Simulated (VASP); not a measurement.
These are r2SCAN meta-GGA, VASP's PBE PAW potentials (set 64) (plane waves; VASP) values and carry that method's errors.

VASP ran on this input.

**INCAR**
```
SYSTEM = SiSe2
PREC = Accurate
ENCUT = 400
EDIFF = 1E-7
NELM = 100
ALGO = Normal
LREAL = .FALSE.
LASPH = .TRUE.
ISMEAR = -5
METAGGA = R2SCAN
LMIXTAU = .TRUE.
LMAXMIX = 4
LWAVE = .FALSE.
LCHARG = .FALSE.
LORBIT = 11
NEDOS = 601
ISIF = 2
LEFG = .TRUE.
```

KPOINTS:
```
Automatic mesh
0
Gamma
6 6 6
0 0 0
```

### POSCAR
```
SiSe2
9.4631780
 -0.3528759680   0.4999999902   0.3110398785
  0.3528759680  -0.4999999902   0.3110398785
  0.3528759680   0.4999999902  -0.3110398785
Si Se
2 4
Direct
  0.7500000000   0.7500000000   1.0000000000
  0.2500000000   0.2500000000   1.0000000000
  0.3732445629   0.6900230769   0.0632676397
  0.6267554371   0.3099769231   0.9367323603
  0.1267554371   0.1900230769   0.3167785140
  0.8732445629   0.8099769231   0.6832214860
```

File KPOINTS_OPT:
```
k-points along high-symmetry lines
5
Line-mode
Reciprocal
  0.000000   0.000000   0.000000 ! GAMMA
  0.500000  -0.500000   0.500000 ! X

  0.500000  -0.500000   0.500000 ! X
  0.374857  -0.374857   0.625143 ! F_0

 -0.374857   0.374857   0.374857 ! SIGMA_0
  0.000000   0.000000   0.000000 ! GAMMA

  0.000000   0.000000   0.000000 ! GAMMA
  0.346529   0.346529  -0.346529 ! LAMBDA_0

  0.653471  -0.346529   0.346529 ! G_0
  0.500000  -0.500000   0.500000 ! X

  0.000000   0.000000   0.000000 ! GAMMA
  0.000000   0.500000   0.000000 ! R

  0.000000   0.500000   0.000000 ! R
  0.250000   0.250000   0.250000 ! W

  0.250000   0.250000   0.250000 ! W
  0.500000   0.000000   0.000000 ! S

  0.500000   0.000000   0.000000 ! S
  0.000000   0.000000   0.000000 ! GAMMA

  0.000000   0.000000   0.000000 ! GAMMA
  0.000000   0.000000   0.500000 ! T

  0.000000   0.000000   0.500000 ! T
  0.250000   0.250000   0.250000 ! W
```

POTCAR, in this order: Si Se (PBE.64 set). Program: vasp_std.

Output

**OSZICAR**
```
       N       E                     dE             d eps       ncg     rms          rms(c)
DAV:   1     0.975574669284E+02    0.97557E+02   -0.10945E+04  1840   0.108E+03
DAV:   2    -0.709572466715E+02   -0.16851E+03   -0.16337E+03  2592   0.191E+02
DAV:   3    -0.834033202757E+02   -0.12446E+02   -0.12366E+02  2204   0.604E+01
DAV:   4    -0.836426024118E+02   -0.23928E+00   -0.23860E+00  2416   0.916E+00
DAV:   5    -0.836475986645E+02   -0.49963E-02   -0.49945E-02  2184   0.128E+00    0.106E+01
DAV:   6    -0.797710588855E+02    0.38765E+01   -0.15968E+00  2144   0.740E+00    0.740E+00
DAV:   7    -0.758643769206E+02    0.39067E+01   -0.12278E+00  2004   0.679E+00    0.119E+00
DAV:   8    -0.778752674032E+02   -0.20109E+01   -0.11500E+00  1880   0.713E+00    0.453E-01
DAV:   9    -0.775225943565E+02    0.35267E+00   -0.19371E-01  1940   0.378E+00    0.311E-01
DAV:  10    -0.778961211364E+02   -0.37353E+00   -0.15975E-01  1860   0.358E+00    0.158E-01
DAV:  11    -0.778601640528E+02    0.35957E-01   -0.24419E-02  2020   0.156E+00    0.666E-02
DAV:  12    -0.778600390153E+02    0.12504E-03   -0.17727E-03  2152   0.390E-01    0.522E-02
DAV:  13    -0.778613372881E+02   -0.12983E-02   -0.20786E-03  1984   0.413E-01    0.426E-02
DAV:  14    -0.778618548807E+02   -0.51759E-03   -0.38742E-04  2040   0.185E-01    0.184E-02
DAV:  15    -0.778617652465E+02    0.89634E-04   -0.13233E-04  2040   0.113E-01    0.118E-02
DAV:  16    -0.778618810766E+02   -0.11583E-03   -0.13671E-04  1944   0.118E-01    0.358E-03
DAV:  17    -0.778619005943E+02   -0.19518E-04   -0.82634E-06  2160   0.252E-02    0.285E-03
DAV:  18    -0.778618925949E+02    0.79995E-05   -0.47974E-06  2008   0.234E-02    0.259E-03
DAV:  19    -0.778619033446E+02   -0.10750E-04   -0.52815E-06  1964   0.243E-02    0.760E-04
DAV:  20    -0.778619033400E+02    0.45816E-08   -0.24394E-07  1648   0.472E-03
   1 F= -.77861903E+02 E0= -.77861903E+02  d E =0.000000E+00
       N       E                     dE             ncg
       N       E                     dE             ncg
```

**OUTCAR**
```
------------------------ aborting loop because EDIFF is reached ----------------------------------------
  FORCE on cell =-STRESS in cart. coord.  units (eV):
  Direction    XX          YY          ZZ          XY          YZ          ZX
  --------------------------------------------------------------------------------------
  Total       -0.0627629      0.0353492      0.1077949      0.0000000      0.0000000      0.0000000
  in kB       -0.5405486      0.3044469      0.9283885      0.0000000      0.0000000      0.0000000
  external PRESSURE =       0.2307623 kB  Pullay stress =       0.0000000 kB
  volume of cell :      186.03
      direct lattice vectors                 reciprocal lattice vectors
    -3.339328097  4.731588907  2.943425735     0.000000000  0.105672748  0.169870092
     3.339328097 -4.731588907  2.943425735     0.149730720  0.000000000  0.169870092
     3.339328097  4.731588907 -2.943425735     0.149730720  0.105672748  0.000000000
 POSITION                                       TOTAL-FORCE (eV/Angst)
 -----------------------------------------------------------------------------------
      0.00000      0.00000      4.41514        -0.000000      0.000000     -0.000000
      0.00000      0.00000      1.47171        -0.000000      0.000000     -0.000000
      1.26910     -1.19951      2.94343         0.015092      0.007019      0.000000
      2.07023      5.93110     -0.00000        -0.015092     -0.007019     -0.000000
      1.26910      1.19951      0.00000         0.015092     -0.007019     -0.000000
      2.07023      3.53208      2.94343        -0.015092      0.007019      0.000000
 -----------------------------------------------------------------------------------
    total drift:                               -0.000000     -0.000000      0.000000
  FREE ENERGIE OF THE ION-ELECTRON SYSTEM (eV)
  ---------------------------------------------------
  free  energy   TOTEN  =       -77.8619033400 eV

  energy  without entropy=      -77.8619033400  energy(sigma->0) =      -77.86190334

 total charge

# of ion       s       p       d       tot
------------------------------------------
    1        0.715   0.834   0.000   1.549
    2        0.715   0.834   0.000   1.549
    3        1.468   2.418   0.044   3.930
    4        1.468   2.418   0.044   3.930
    5        1.468   2.418   0.044   3.930
    6        1.468   2.418   0.044   3.930
--------------------------------------------------
tot          7.303  11.339   0.175  18.817
```
(Selected blocks of OUTCAR.)

The structure comes from a computed database's SiSe2 entry (Ibam); how it stands against other phases isn't given here. It was relaxed first.
